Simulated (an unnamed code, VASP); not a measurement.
# ZnP in VASP and in the unnamed code

```xyz
2
Lattice="3.4194 0.0000 0.0000 0.0000 3.4194 0.0000 0.0000 0.0000 3.4194" Properties=species:S:1:pos:R:3 pbc="T T T"
Zn    0.0000    0.0000    0.0000
P     1.7097    1.7097    1.7097
```

The cell was built by a generator and needn't be a form met in nature.

Alike in both runs: task band structure; functional r2SCAN; k mesh 8 × 8 × 8; occupations fermi-dirac, width 0.05 eV; no spin polarisation.

|  | VASP | unnamed code |
| --- | --- | --- |
| version | VASP 6.6.1 | unnamed code |
| potentials or method | VASP PAW PBE potentials, release 64 (Zn, P) | unnamed-code PAW |
| plane-wave cutoff (eV) | 520 | 500 |
| valence electrons in the cell | 17 | 17 |

```tsv
	VASP	unnamed code	unnamed code less VASP
gap on the k mesh at the Fermi level (eV)	none	none	-
pressure (GPa)	-13.4	-13.4	-0.08
```

A gap of «none» marks a metal or a gap that the smearing closes.

Caveats: the PAW data sets were made with another functional, which shifts forces and pressure a little (VASP); the PAW data sets come from PBE, with cores solved anew for the run's functional, which leaves a small shift of forces and pressure (unnamed code).

Cost of the runs:

- unnamed code: 3.4 s of wall time on 2 threads of an Arm Neoverse V2, started by `dft run input.yaml --threads 2 --pin off --max-ram 5632MiB --backend cpu --events-out ev --progress --plain --runs-dir out`.

Each time is that of a single run on a host shared with other jobs, which can slow it. A time includes anything else that the run computed. The unnamed code was a development build.
